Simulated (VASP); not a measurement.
Data:

```
CELL_PARAMETERS angstrom
      3.07662     0.00000     0.00000
     -1.53831     2.66443     0.00000
      0.00000     0.00000    15.09808
ATOMIC_POSITIONS crystal
  Si 0.37029 0.68343 0.83472
  Si 0.63955 0.32350 0.33428
  Si 0.66829 0.32340 0.66844
  Si 0.32172 0.67155 0.16237
  Si 0.02142 0.01401 0.49904
  Si 0.98226 0.00490 0.99730
  C  0.00830 0.00102 0.87772
  C  0.99423 0.00609 0.37205
  C  0.34851 0.67012 0.70936
  C  0.66151 0.31375 0.20947
  C  0.66902 0.33949 0.54212
  C  0.31489 0.64874 0.03934
```

These are PBE GGA, VASP's PBE PAW potentials (set 64) (plane waves; VASP) values and carry that method's errors. Run with 400 eV cut-off, 8×8×2 Γ-centred mesh, Gaussian smearing of 0.020 eV, potentials Si C.

At this cut-off the stress carries a Pulay error, which pulls relaxed volumes low.

### Question
Estimate the energy per atom (σ→0), pressure.

### Answer

The energy per atom (σ→0) is -7.495 eV/atom. The pressure is 35.0 kbar.

The structure comes from a computed database's SiC entry; how it stands against other phases isn't given here. The cell was not relaxed at this level, atoms are displaced from their ideal sites.
